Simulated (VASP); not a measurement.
# IrOs (Pm-3m) in VASP: notebook, part 2 of 3

VASP 6.6.1. The steps go on from the part before.

### Step 3. Single point, r2SCAN

This run uses another cell than the first one, of 14.62 Å³/atom.

Contents of POSCAR:

```
IrOs
1.0
    3.0805768534      0.0000000000      0.0000000000
    0.0000000000      3.0805768534      0.0000000000
    0.0000000000      0.0000000000      3.0805768534
Os Ir
1 1
Direct
    0.5000000000      0.5000000000      0.5000000000
    0.0000000000      0.0000000000      0.0000000000
```

Contents of INCAR.step1:

```
SYSTEM = IrOs
PREC = Accurate
ENCUT = 520
ISMEAR = 0
SIGMA = 0.1
LREAL = .False.
LASPH = .True.
NELM = 80
NBANDS = 16
GGA = PE
ALGO = Normal
EDIFF = 1E-4
LWAVE = .True.
LCHARG = .False.
```

Contents of INCAR.step2:

```
SYSTEM = IrOs
PREC = Accurate
ENCUT = 520
EDIFF = 1E-6
ISMEAR = 0
SIGMA = 0.1
LREAL = .False.
LASPH = .True.
NELM = 80
ALGO = Normal
ISIF = 2
LWAVE = .False.
LCHARG = .False.
METAGGA = R2SCAN
LMIXTAU = .True.
NBANDS = 16
ISTART = 1
```

Contents of KPOINTS:

```
Automatic mesh
0
Gamma
  6 6 6
  0 0 0
```

Potentials or basis: VASP PAW PBE potentials, release 64 (Os, Ir).

Command:

```bash
$ cat potpaw_PBE.64/Os/POTCAR potpaw_PBE.64/Ir/POTCAR > POTCAR
$ cp INCAR.step1 INCAR
$ mpirun -np 1 vasp_std > vasp.out
$ cp INCAR.step2 INCAR
$ mpirun -np 1 vasp_std > vasp.out
```

OUTCAR:

```text
SYSTEM = IrOs
   PREC = Accurate
   ENCUT = 520
   EDIFF = 1E-6
   ISMEAR = 0
   LREAL = .False.
   LASPH = .True.
   NELM = 80
   ISIF = 2
   METAGGA = R2SCAN
   ISTART = 1

 ion  position               nearest neighbor table
   1  0.500  0.500  0.500-   2 2.67   2 2.67   2 2.67   2 2.67   2 2.67   2 2.67   2 2.67   2 2.67

   2  0.000  0.000  0.000-   1 2.67   1 2.67   1 2.67   1 2.67   1 2.67   1 2.67   1 2.67   1 2.67

  LATTYP: Found a simple cubic cell.
 ALAT       =     3.0805768534

  Lattice vectors:

 A1 = (   3.0805768534,   0.0000000000,   0.0000000000)
 A2 = (   0.0000000000,   3.0805768534,   0.0000000000)
 A3 = (   0.0000000000,   0.0000000000,   3.0805768534)

Analysis of symmetry for initial positions (statically):
=====================================================================
 Subroutine PRICEL returns:
 Original cell was already a primitive cell.

 Routine SETGRP: Setting up the symmetry group for a
 simple cubic supercell.

 Subroutine GETGRP returns: Found 48 space group operations
 (whereof 48 operations were pure point group operations)
 out of a pool of 48 trial point group operations.

The static configuration has the point symmetry O_h .

Analysis of symmetry for dynamics (positions and initial velocities):
=====================================================================
 Subroutine PRICEL returns:
 Original cell was already a primitive cell.

 Routine SETGRP: Setting up the symmetry group for a
 simple cubic supercell.

 Subroutine GETGRP returns: Found 48 space group operations
 (whereof 48 operations were pure point group operations)
 out of a pool of 48 trial point group operations.

The dynamic configuration has the point symmetry O_h .

 Subroutine INISYM returns: Found 48 space group operations
 (whereof 48 operations are pure point group operations),
 and found     1 'primitive' translations

----------------------------------------------------------------------------------------

                                     Primitive cell

  volume of cell :      29.2345

  direct lattice vectors                    reciprocal lattice vectors
     3.080576853  0.000000000  0.000000000     0.324614528  0.000000000  0.000000000
     0.000000000  3.080576853  0.000000000     0.000000000  0.324614528  0.000000000
     0.000000000  0.000000000  3.080576853     0.000000000  0.000000000  0.324614528

  length of vectors
     3.080576853  3.080576853  3.080576853     0.324614528  0.324614528  0.324614528

  position of ions in fractional coordinates (direct lattice)
     0.500000000  0.500000000  0.500000000
     0.000000000  0.000000000  0.000000000

  ion indices of the primitive-cell ions
   primitive index   ion index
                 1           1
                 2           2

----------------------------------------------------------------------------------------

 KPOINTS: Automatic mesh

Automatic generation of k-mesh.
 Grid dimensions read from file:
 generate k-points for:    6    6    6

 Generating k-lattice:

  Cartesian coordinates                     Fractional coordinates (reciprocal lattice)
     0.054102421  0.000000000  0.000000000     0.166666667  0.000000000  0.000000000
     0.000000000  0.054102421  0.000000000     0.000000000  0.166666667  0.000000000
     0.000000000  0.000000000  0.054102421     0.000000000  0.000000000  0.166666667

  Length of vectors
     0.054102421  0.054102421  0.054102421

  Shift w.r.t. Gamma in fractional coordinates (k-lattice)
     0.000000000  0.000000000  0.000000000

 Subroutine IBZKPT returns following result:
 ===========================================

 Found     20 irreducible k-points:

 Following reciprocal coordinates:
            Coordinates               Weight
  0.000000  0.000000  0.000000      1.000000
  0.166667  0.000000  0.000000      6.000000
  0.333333  0.000000  0.000000      6.000000
  0.500000  0.000000  0.000000      3.000000
  0.166667  0.166667  0.000000     12.000000
  0.333333  0.166667  0.000000     24.000000
[... 12 lines left out ...]
  0.500000  0.500000  0.333333      6.000000
  0.500000  0.500000  0.500000      1.000000
   k-points           NKPTS =     20   k-points in BZ     NKDIM =     20   number of bands    NBANDS=     16
   number of dos      NEDOS =    301   number of ions     NIONS =      2
   total plane-waves  NPLWV =  13824
   dimension x,y,z NGX =    24 NGY =   24 NGZ =   24
   dimension x,y,z NGXF=    48 NGYF=   48 NGZF=   48
   ions per type =               1   1
   NGX,Y,Z   is equivalent  to a cutoff of  12.95, 12.95, 12.95 a.u.
   NGXF,Y,Z  is equivalent  to a cutoff of  25.90, 25.90, 25.90 a.u.
 SYSTEM =  IrOs
   PREC   = accura    normal or accurate (medium, high low for compatibility)
   ISTART =      1    job   : 0-new  1-cont  2-samecut
   ICHARG =      0    charge: 1-file 2-atom 10-const
   ISPIN  =      1    spin polarized calculation?
   LNONCOLLINEAR =      F non collinear calculations
   LSORBIT =      F    spin-orbit coupling
   LASPH  =      T    aspherical Exc in radial PAW
   ENCUT  =  520.0 eV  38.22 Ry    6.18 a.u.   5.73  5.73  5.73*2*pi/ulx,y,z
   NELM   =     80;   NELMIN=  2; NELMDL=  0     # of ELM steps
   EDIFF  = 0.1E-05   stopping-criterion for ELM
   LREAL  =      F    real-space projection
   EDIFFG = 0.1E-04   stopping-criterion for IOM
   NSW    =      0    number of steps for IOM
   IBRION =     -1    ionic relax: 0-MD 1-quasi-New 2-CG
   NFREE  =      0    steps in history (QN), initial steepest desc. (CG)
   ISIF   =      2    stress and relaxation
   ISYM   =      2    0-nonsym 1-usesym 2-fastsym
   POTIM  = 0.5000    time-step for ionic-motion
   TEBEG  =    0.0;   TEEND  =   0.0 temperature during run
   PSTRESS=    0.0 pullay stress
   NELECT =      17.0000    total number of electrons
   NUPDOWN=      -1.0000    fix difference up-down
   EMIN   =  10.00;   EMAX   =-10.00  energy-range for DOS
   EFERMI =   0.00;   METHOD = LEGACY
   ISMEAR =     0;   SIGMA  =   0.10  broadening in eV -4-tet -1-fermi 0-gaus
   EFERMI_NEDOS =   21; number of points for ismear=-14 and -15
   IALGO  =     38    algorithm
   IMIX   =      4    mixing-type and parameters
     AMIX     =   0.40;   BMIX     =  1.00
     AMIX_MAG =   1.60;   BMIX_MAG =  1.00
  volume/ion in A,a.u.               =      14.62        98.64
  Fermi-wavevector in a.u.,A,eV,Ry     =   1.366446  2.582208 25.404448  1.867174
  Thomas-Fermi vector in A             =   2.492586
   LORBIT       =      0    0 simple, 1 ext, 2 COOP (PROOUT), +10 PAW based schemes
   METAGGA = R2SCAN    functional components
   LHFCALC =     F    Hartree Fock is set to
   AEXX    =    0.0000 exact exchange contribution
   IVDW    =     0    specifies the selected vdW correction
   LEPSILON=     F    determine dielectric tensor
   LRPA    =     F    only Hartree local field effects (RPA)
 non-spin polarized calculation
 Gauss-broadening in eV      SIGMA  =   0.10
  energy-cutoff  :      520.00
  volume of cell :       29.23
 maximum number of plane-waves:       840
 NGX is ok and might be reduce to    24
   NGX = 11   NGY = 11   NGZ = 11

 number of electron      16.9999999 magnetization

 Free energy of the ion-electron system (eV)
  ---------------------------------------------------
  ext. energy  EPLUGINS =         0.00000000
  ---------------------------------------------------
  free energy    TOTEN  =      -103.67857337 eV

  energy without entropy =     -103.65462826  energy(sigma->0) =     -103.66660082

 E-fermi :   9.1408     XC(G=0): -15.0949

 val. band max:        9.1386733943   @ k =   0.3333   0.1667   0.1667
 cond. band min:       9.1574375544   @ k =   0.3333   0.3333   0.1667
 fundamental gap:      0.0187641601
 Fermi energy:         9.1408155065

 k-point     1 :       0.0000    0.0000    0.0000
  band No.  band energies     occupation
      1      -1.9817      2.00000
      2       1.7415      2.00000
      3       1.7415      2.00000
      4       5.5353      2.00000
      5       5.5353      2.00000
      6       5.5353      2.00000
[... 8 lines left out ...]
     15      24.9924      0.00000
     16      26.6175      0.00000
[... 343 lines left out ...]
 k-point    20 :       0.5000    0.5000    0.5000
  band No.  band energies     occupation
      1       4.1725      2.00000
      2       4.1725      2.00000
      3       4.1725      2.00000
      4       4.4174      2.00000
      5       4.4174      2.00000
      6       4.4174      2.00000
[... 8 lines left out ...]
     15      19.9807      0.00000
     16      20.5848      0.00000

------------------------ aborting loop because EDIFF is reached ----------------------------------------

  FORCE on cell =-STRESS in cart. coord.  units (eV):
  Direction    XX          YY          ZZ          XY          YZ          ZX
  --------------------------------------------------------------------------------------
  -------------------------------------------------------------------------------------
  Total        0.2593375      0.2593375      0.2593375     -0.0000000     -0.0000000      0.0000000
  in kB       14.2128010     14.2128010     14.2128010     -0.0000000     -0.0000000      0.0000000
  external PRESSURE =      14.2128010 kB  Pullay stress =       0.0000000 kB

 VOLUME and BASIS-vectors are now :
 -----------------------------------------------------------------------------
  energy-cutoff  :      520.00
  volume of cell :       29.23
      direct lattice vectors                 reciprocal lattice vectors
     3.080576853  0.000000000  0.000000000     0.324614528  0.000000000  0.000000000
     0.000000000  3.080576853  0.000000000     0.000000000  0.324614528  0.000000000
     0.000000000  0.000000000  3.080576853     0.000000000  0.000000000  0.324614528

 POSITION                                       TOTAL-FORCE (eV/Angst)
 -----------------------------------------------------------------------------------
      1.54029      1.54029      1.54029         0.000000      0.000000      0.000000
      0.00000      0.00000      0.00000         0.000000      0.000000      0.000000
 -----------------------------------------------------------------------------------
    total drift:                                0.000000      0.000000     -0.000000

  FREE ENERGIE OF THE ION-ELECTRON SYSTEM (eV)
  ---------------------------------------------------
  free  energy   TOTEN  =      -103.6785733680 eV

  energy  without entropy=     -103.6546282640  energy(sigma->0) =     -103.66660082
```

Wall time 14 s (1 thread of Intel Xeon 6975P-C (Granite Rapids), shared host); peak memory 0.15 GiB.

What came out:

| Item | Value |
| --- | --- |
| Free energy | -103.6786 eV |
| Pressure | 1.4 GPa |
| Band gap on the k mesh | zero (an odd number of electrons rules out a gap without spin polarisation) |

Caveat: the PAW data sets were made with another functional, which shifts forces and pressure a little; spin-orbit coupling is left out, which moves the levels of the heavy elements.

(Continued in part 3 of 3.)
